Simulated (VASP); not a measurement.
Four VASP jobs (plane waves, PAW):

A. BaZrO3 (cubic perovskite), 5 atoms, r2SCAN, static run, 520 eV, 6×6×6 Γ-centred mesh
B. ScF3 (space group Pm-3m), 4 atoms, r2SCAN+SOC, static run, 520 eV, 5×5×5 Γ-centred mesh
C. AlP (zinc blende), 2 atoms, rev-vdW-DF2, static run, 520 eV, 8×8×8 Γ-centred mesh
D. Pd (fcc), 1 atom, PBEsol, static run, 520 eV, 16×16×16 Γ-centred mesh

The timings are rough (shared machines, no repeats); factors under 2 mean little.

**Question.** Order them by core time, cheapest first.

**Answer.** D (6 core-seconds), C (20 core-seconds), A (2 core-minutes), B (10 core-minutes)
